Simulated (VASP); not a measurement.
Level of theory: PBEsol GGA, VASP's PBE PAW potentials (set 64) (plane waves; VASP 6.6.1).

A VASP calculation is set up with these files.

File KPOINTS:
```
kpoints
0
G
 7 7 7
```

**INCAR**
```
NSW = 40
LCHARG = F
ISIF = 3
NELM = 100   ! most electronic steps
LREAL = F
LWAVE = F
ENCUT = 500   ! plane-wave cut-off (eV)
LASPH = T   ! aspherical one-centre terms
ALGO = Normal
PSTRESS = 50   ! kbar
EDIFF = 1E-6
ISMEAR = 0
SYSTEM = KCl
PREC = Accurate
IBRION = 2
EDIFFG = -0.02   ! ionic stop
SIGMA = 0.05   ! width (eV)
GGA = PS   ! PBEsol
```

File POSCAR:
```
KCl
1
    0.0000000000     3.1256001659     3.1256001659
    3.1256001659     0.0000000000     3.1256001659
    3.1256001659     3.1256001659     0.0000000000
K Cl
1 1
Direct
  0.0000000000   0.0000000000   0.0000000000
  0.5000000000   0.5000000000   0.5000000000
```

POTCAR, in this order: K_sv Cl (PBE.64 set). Program: vasp_std.

Energy and stress use the plane-wave basis of the starting cell.

Problem. What does the run give for the energy per atom (σ→0), volume per atom, band gap (on the k-mesh)?

Solution. 
The energy per atom (σ→0) is -3.450 eV/atom, the band gap (on the k-mesh) comes out as 5.71 eV and the volume per atom is 25.70 Å³/atom.

**OSZICAR**
```
...
DAV:   3    -0.689891010148E+01    0.17422E-01   -0.58798E-02   828   0.213E+00    0.564E-01
DAV:   4    -0.689935774835E+01   -0.44765E-03   -0.16473E-03   852   0.271E-01    0.292E-01
DAV:   5    -0.689971473235E+01   -0.35698E-03   -0.14051E-03   788   0.189E-01    0.460E-02
DAV:   6    -0.689970980414E+01    0.49282E-05   -0.45314E-05   608   0.754E-02    0.202E-02
DAV:   7    -0.689972090152E+01   -0.11097E-04   -0.10198E-05   732   0.260E-02    0.111E-02
DAV:   8    -0.689971884834E+01    0.20532E-05   -0.16946E-06   424   0.131E-02    0.256E-03
DAV:   9    -0.689971857365E+01    0.27469E-06   -0.10513E-06   484   0.676E-03
   3 F= -.52956139E+01 E0= -.52956139E+01  d E =-.178284E+00
```

The compound is KCl in the rock salt structure. This run relaxes it under an external pressure of 5 GPa, where real KCl has changed to the CsCl structure, so the results are for a phase that isn't the stable one. F and E0 on the last line of OSZICAR include the pressure–volume term (they are enthalpies per cell); the energy per atom given above leaves it out. Symmetry was kept, so distortions that lower it aren't found.
